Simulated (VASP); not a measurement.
Wanted: the native input for a VASP 6.6.1 run.

| Property | Result |
| --- | --- |
| Task | single point |
| Functional | PBE |
| Potentials or basis | VASP PAW PBE potentials, release 64 (Ir, Se) |
| Cutoff | 520 eV |
| k mesh | 5 × 5 × 5 |
| Occupations | gaussian, width 0.05 eV |
| Spin | collinear spin, ferrimagnetic start |
| Starting moments | [0.6, -0.3, 0.0, 0.0, 0.0, 0.0] μB |
| Hubbard terms | Ir d U = 3 eV |
| Supercell matrix | [1, 1, 0, -1, 1, 0, 0, 0, 1] |
| Further INCAR settings | ALGO = Fast; EDIFF = 1e-06; NBANDS = 34 |

The structure of IrSe2 lies in POSCAR:

```
IrSe2
1.0
    3.1217813700      3.1217813700      6.2435627400
    3.1217813700     -3.1217813700      0.0000000000
    3.1217813700      3.1217813700      0.0000000000
Ir Se
2 4
Direct
    0.0000000000      0.0000000000      0.0000000000
    0.5000000000      0.5000000000      0.0000000000
    0.2500000000      0.0000000000      0.2500000000
    0.7500000000      0.5000000000      0.2500000000
    0.7500000000      0.0000000000      0.7500000000
    0.2500000000      0.5000000000      0.7500000000
```

The cell comes from a database or a generator and needn't be the stable form of this composition.

One way to write it, as run:

INCAR

```
SYSTEM = IrSe2
PREC = Accurate
ENCUT = 520
EDIFF = 1E-6
ISMEAR = 0
SIGMA = 0.05
LREAL = .FALSE.
LASPH = .TRUE.
NELM = 100
ALGO = Fast
ISIF = 2
LWAVE = .FALSE.
LCHARG = .TRUE.
ISPIN = 2
MAGMOM = 0.6 -0.3 0 0 0 0
LORBIT = 11
LMAXMIX = 4
LDAU = .TRUE.
LDAUTYPE = 2
LDAUL = 2 -1
LDAUU = 3 0
LDAUJ = 0 0
LDAUPRINT = 1
GGA = PE
LELF = .TRUE.
LVHAR = .TRUE.
NBANDS = 34
```

KPOINTS

```
regular mesh
0
G
  5 5 5
  0 0 0
```

Potentials or basis: VASP PAW PBE potentials, release 64 (Ir, Se).

Command:

```console
$ cat potpaw_PBE.64/Ir/POTCAR potpaw_PBE.64/Se/POTCAR > POTCAR
$ mpirun -np 1 vasp_std > vasp.out
```

It gave:

```yaml
Pressure: -6.3 GPa
Band_gap_on_the_k_mesh: none (metal or under the smearing width)
Net_moment: 0.18 μB per cell
Site_moments: Ir +0.08; Se +0.00 μB
Valence_electrons_inside_the_program's_atomic_spheres: Ir 8.25; Se 3.69
```

It took 6.3 min on 1 thread of Intel(R) Xeon(R) Platinum 8375C CPU @ 2.90GHz (Ice Lake), with other jobs on the host, peak memory 0.37 GiB.
